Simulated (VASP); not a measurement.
```xyz
2
Lattice="0.0000 2.4088 2.4088 2.4088 0.0000 2.4088 2.4088 2.4088 0.0000" Properties=species:S:1:pos:R:3 pbc="T T T"
Eu     0.0000     0.0000     0.0000
O      2.4088     2.4088     2.4088
```

Method: r2SCAN+rVV10, VASP's PBE PAW potentials (set 64) (plane waves; VASP). Run with 520 eV cut-off, 9×9×9 Γ-centred mesh, Gaussian smearing of 0.050 eV, potentials Eu_2 O.

The 4f electrons are frozen in the core of the lanthanide potential, so 4f levels, which can set the real gap, and their magnetism are missing.

Task: What does the run give for the energy per atom (σ→0), pressure?

Result: 
| Property | Result |
|---|---|
| energy per atom (σ→0) | -1920.0 kJ/mol of atoms |
| pressure | 9.21 GPa |

Only differences to runs with the same potentials and settings are physical.

The compound is EuO in the rock salt structure. This cell is one point of a volume scan, at 0.94 of the reference volume.
